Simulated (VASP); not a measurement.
VASP runs on HfS2 (space group P-3m1) share one base input (PBE GGA, plane waves, VASP's PBE PAW potentials (set 64)) and change the settings named in each case.

### KPOINTS
```
Automatic mesh
0
Gamma
7 7 4
0 0 0
```

### POSCAR
```
HfS2
1
    3.6170940000     0.0000000000     0.0000000000
   -1.8085470000     3.1324950000     0.0000000000
    0.0000000000     0.0000000000     6.0180160000
Hf S
1 2
Direct
  0.0000000000   0.0000000000   0.0000000000
  0.6666670000   0.3333330000   0.7639500000
  0.3333330000   0.6666670000   0.2360500000
```

INCAR:
```
# general
SYSTEM  = HfS2
PREC    = Accurate
ENCUT   = 300   # plane-wave cut-off (eV)
LREAL   = .False.   # projection in real space or not
LASPH   = .True.   # aspherical one-centre terms

# electronic loop
EDIFF   = 1E-6   # SCF stop (eV)
NELM    = 100   # most electronic steps
ALGO    = Normal   # blocked Davidson
LMAXMIX = 6

# smearing
ISMEAR  = 0   # Gaussian
SIGMA   = 0.01   # width (eV)

# functional
GGA     = PE

# ions
ISIF    = 2

# output
LWAVE   = .False.
LCHARG  = .False.
```

POTCAR, in this order: Hf_pv S (PBE.64 set). Program: vasp_std.

```
change                                                                                                                          E(σ→0) (eV/atom)  pressure (GPa)
------------------------------------------------------------------------------------------------------------------------------  ----------------  --------------
base run                                                                                                                                 -7.6256            2.95
GGA removed, POTCAR Hf_pv S (LDA.64 set)                                                                                                 -8.2734           -2.78
GGA_COMPAT = .FALSE., LNONCOLLINEAR = .TRUE., LSORBIT = .TRUE., MAGMOM = 0.0 0.0 0.0 0.0 0.0 0.0 0.0 0.0 0.0, program vasp_ncl           -7.8419            2.94
KPOINTS 2×2×1 Γ-centred mesh                                                                                                          (withheld)      (withheld)
LDAU = .TRUE., LDAUJ = 0 0, LDAUL = 2 -1, LDAUTYPE = 2, LDAUU = 7.0 0                                                                    -6.3200           11.54
```

What belongs in the gaps?

- KPOINTS 2×2×1 Γ-centred mesh, E(σ→0) (eV/atom): -7.3040
- KPOINTS 2×2×1 Γ-centred mesh, pressure (GPa): 5.22

Energies of different potentials or functionals have different zeros. At this cut-off the stress carries a Pulay error, which pulls relaxed volumes low. Unless said otherwise, spin-orbit coupling is left out, though it shifts the bands of the heavy elements here.

The structure comes from a computed database's HfS2 entry; how it stands against other phases isn't given here. The cell was not relaxed at this level, and it may have been scaled.
